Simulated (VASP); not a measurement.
# H8CO6 in VASP: further runs, part 2 of 2

VASP 6.6.1.

### 4 Molecular dynamics, PBE

INCAR reads:

```
SYSTEM = H8CO6
PREC     = Accurate       ! precision mode
ENCUT    = 520            ! plane-wave cutoff, eV
EDIFF    = 1E-5           ! SCF threshold, eV
ISMEAR   = -1             ! smearing method
SIGMA    = 0.05           ! smearing width, eV
LREAL    = Auto         
LASPH    = .TRUE.         ! aspherical terms in the spheres
NELM     = 80             ! most SCF steps
ALGO     = Normal         ! electronic algorithm
ISIF     = 2              ! what is computed and relaxed
LWAVE    = .FALSE.        ! write WAVECAR
LCHARG   = .FALSE.        ! write CHGCAR
GGA      = PE             ! functional
IBRION   = 0              ! ionic algorithm
NSW      = 40             ! ionic steps
POTIM    = 0.5            ! step
TEBEG    = 400.0        
TEEND    = 400.0        
ISYM     = 0            
NELMIN   = 4            
RANDOM_SEED= 134721 0 0   
MDALGO   = 3            
LANGEVIN_GAMMA= 20 20 20
```

KPOINTS reads:

```
regular mesh
0
G
  1 1 1
  0 0 0
```

POSCAR reads:

```
H8CO6
1.0
    5.7082670000      0.0000000000      0.0000000000
    0.0000000000      5.7082670000      0.0000000000
    0.0000000000      0.0000000000      5.7082670000
O H C
6 8 1
Direct
    0.3881057300      0.1250310700      0.2499011700
    0.1041839700      0.8025573000      0.5026577200
    0.6797147200      0.5491065500      0.3404926500
    0.5911450600      0.8439153900      0.8815015600
    0.1515489100      0.5512395100      1.0166993800
   -0.0327342300      0.2112548400      0.8801121400
    0.4409915300      0.0266810500      0.1204581900
    0.2832958000      0.0223221100      0.3401424900
    0.0589204300      0.8524513100      0.6587837300
   -0.0289239900      0.7102061600      0.4429956900
    0.5900832000      0.4014637600      0.3339548000
    0.6344953800      0.6319156400      0.1970998100
    0.5322716700      0.7845573700      0.7314732900
    0.7066389400      0.9618637300      0.8398195400
    0.0611659900      0.3800139000      0.9509537300
```

Potentials or basis: VASP PAW PBE potentials, release 64 (O, H, C).

Command:

```console
> cat potpaw_PBE.64/O/POTCAR potpaw_PBE.64/H/POTCAR potpaw_PBE.64/C/POTCAR > POTCAR
> mpirun -np 1 vasp_gam > vasp.out
```

OUTCAR:

```text
SYSTEM = H8CO6
   PREC = Accurate
   ENCUT = 520
   EDIFF = 1E-5
   ISMEAR = -1
   LREAL = Auto
   LASPH = .TRUE.
   NELM = 80
   ISIF = 2
   GGA = PE
   IBRION = 0
   NSW = 40
   POTIM = 0.5
   TEBEG = 400.0
   ISYM = 0
   NELMIN = 4

 ion  position               nearest neighbor table
   1  0.388  0.125  0.250-   7 0.98   8 0.98
   2  0.104  0.803  0.503-   9 0.97  10 0.99
   3  0.680  0.549  0.340-  12 0.98  11 0.99
   4  0.591  0.844  0.882-  14 0.97  13 0.98
   5  0.152  0.551  0.017-  15 1.17
   6  0.967  0.211  0.880-  15 1.17
   7  0.441  0.027  0.120-   1 0.98
   8  0.283  0.022  0.340-   1 0.98
   9  0.059  0.852  0.659-   2 0.97
  10  0.971  0.710  0.443-   2 0.99
  11  0.590  0.401  0.334-   3 0.99
  12  0.634  0.632  0.197-   3 0.98
  13  0.532  0.785  0.731-   4 0.98
[... 327 lines left out ...]

--------------------------------------- Ionic step       38  -------------------------------------------

 number of electron      47.9999997 magnetization

------------------------ aborting loop because EDIFF is reached ----------------------------------------
[... 113 lines left out ...]
--------------------------------------- Ionic step       40  -------------------------------------------

 number of electron      48.0000001 magnetization

 Free energy of the ion-electron system (eV)
  ---------------------------------------------------
  ext. energy  EPLUGINS =         0.00000000
  ---------------------------------------------------
  free energy    TOTEN  =       -81.09408847 eV

  energy without entropy =      -81.09408847  energy(sigma->0) =      -81.09408847

 E-fermi :  -2.2038     XC(G=0):  -6.6398

 val. band max:       -3.4054809992   @ k =   0.0000   0.0000   0.0000
 cond. band min:       0.8432289874   @ k =   0.0000   0.0000   0.0000
 fundamental gap:      4.2487099866
 Fermi energy:        -2.2038183972

 k-point     1 :       0.0000    0.0000    0.0000
  band No.  band energies     occupation
      1     -25.9392      2.00000
      2     -24.9077      2.00000
      3     -22.6340      2.00000
      4     -22.4113      2.00000
      5     -21.7288      2.00000
      6     -20.9186      2.00000
[... 72 lines left out ...]
  ENERGY OF THE ELECTRON-ION-THERMOSTAT SYSTEM (eV)
  ---------------------------------------------------
% ion-electron   TOTEN  =       -81.094088  see above
  kinetic energy EKIN   =         0.708706
  kin. lattice  EKIN_LAT=         0.000000  (temperature  365.52 K)
  nose potential ES     =         0.000000
  nose kinetic   EPS    =         0.000000
  ---------------------------------------------------
  total energy   ETOTAL =       -80.385382 eV
```

OSZICAR:

```text
N       E                     dE             d eps       ncg     rms          rms(c)
DAV:   1     0.430014570926E+03    0.43001E+03   -0.26434E+04    64   0.136E+03
[... 260 lines left out ...]
     39 T=   358. E= -.80429383E+02 F= -.81124472E+02 E0= -.81124472E+02  EK= 0.69509E+00 SP= 0.00E+00 SK= 0.00E+00
       N       E                     dE             d eps       ncg     rms          rms(c)
DAV:   1    -0.810934076177E+02    0.31069E-01   -0.38563E-02    80   0.193E+00    0.779E-02
DAV:   2    -0.810941059021E+02   -0.69828E-03   -0.72909E-03    72   0.533E-01    0.542E-02
DAV:   3    -0.810940923591E+02    0.13543E-04   -0.73127E-05    80   0.595E-02    0.359E-02
DAV:   4    -0.810940884693E+02    0.38898E-05   -0.31428E-05    72   0.383E-02
     40 T=   366. E= -.80385382E+02 F= -.81094088E+02 E0= -.81094088E+02  EK= 0.70871E+00 SP= 0.00E+00 SK= 0.00E+00
```

It took 5.4 min on 1 thread of Intel Xeon 8259CL, shared host; peak memory 0.27 GiB.

Step by step:
```tsv
step	potential energy change (eV)	largest force (eV/Å)	pressure (GPa)	volume (Å³)	temperature (K)
1	0.0000	0.4796	-0.29	186.00	403
2	0.0209	1.0007	-0.38	186.00	414
3	0.0635	1.6771	-0.50	186.00	420
4	0.1120	2.1077	-0.63	186.00	418
5	0.1528	2.3384	-0.62	186.00	409
6	0.1723	2.2459	-0.70	186.00	401
7	0.1669	1.8849	-0.70	186.00	393
8	0.1488	1.7235	-0.74	186.00	389
9	0.1353	1.6585	-0.74	186.00	393
10	0.1405	1.6089	-0.68	186.00	393
11	0.1623	1.7065	-0.54	186.00	382
12	0.1894	2.1826	-0.37	186.00	366
13	0.2216	2.9199	-0.14	186.00	352
14	0.2323	3.2562	0.02	186.00	345
15	0.2126	3.0786	0.08	186.00	355
16	0.1665	2.3418	-0.03	186.00	380
17	0.1158	1.2776	-0.13	186.00	407
18	0.0919	0.8231	-0.20	186.00	402
19	0.1103	1.5330	-0.18	186.00	382
20	0.1625	2.3162	-0.17	186.00	367
21	0.2337	2.9555	-0.26	186.00	342
22	0.2831	3.0601	-0.48	186.00	327
23	0.2924	2.7095	-0.75	186.00	331
24	0.2660	2.3009	-1.07	186.00	354
25	0.2326	1.8992	-1.45	186.00	366
26	0.2093	1.5266	-1.78	186.00	368
27	0.2119	1.3697	-2.08	186.00	374
28	0.2385	1.8279	-2.22	186.00	370
29	0.2777	2.3226	-2.09	186.00	359
30	0.3156	2.7601	-1.83	186.00	362
31	0.3336	3.0529	-1.42	186.00	376
32	0.3293	3.1597	-1.01	186.00	371
33	0.3080	3.0178	-0.66	186.00	355
34	0.2681	2.4407	-0.46	186.00	367
35	0.2266	1.7853	-0.34	186.00	387
36	0.2052	1.2270	-0.37	186.00	403
37	0.2149	1.7616	-0.40	186.00	401
38	0.2532	2.0747	-0.47	186.00	370
39	0.2985	2.3702	-0.63	186.00	358
40	0.3289	2.4499	-0.94	186.00	366
```

Caveat: the k points lie up to 1.10 Å⁻¹ apart.

### 5 Overview

| task | cell | pressure (GPa) | largest force (eV/Å) |
| --- | --- | --- | --- |
| single point | a = 5.708 Å, 15 atoms, atomic positions A | 2.1 | 3.96 |
| single point | a = 5.755, b = 5.566, c = 5.364 Å, 15 atoms, atomic positions B | 0.1 | 4.42 |
| molecular dynamics | a = 5.708 Å, 15 atoms, atomic positions C | - | - |

Alike in all rows: level PBE; potentials or basis VASP PAW PBE potentials, release 64 (O, H, C); no spin polarisation; k mesh 1 × 1 × 1; cutoff (eV) 520; smearing fermi-dirac 0.05 eV.

Caveats: all runs use coarse meshes; the atoms stand as in a frame of molecular dynamics (at least some runs).

Total energies depend on the potentials used, so only differences within one code and one set of settings carry meaning.
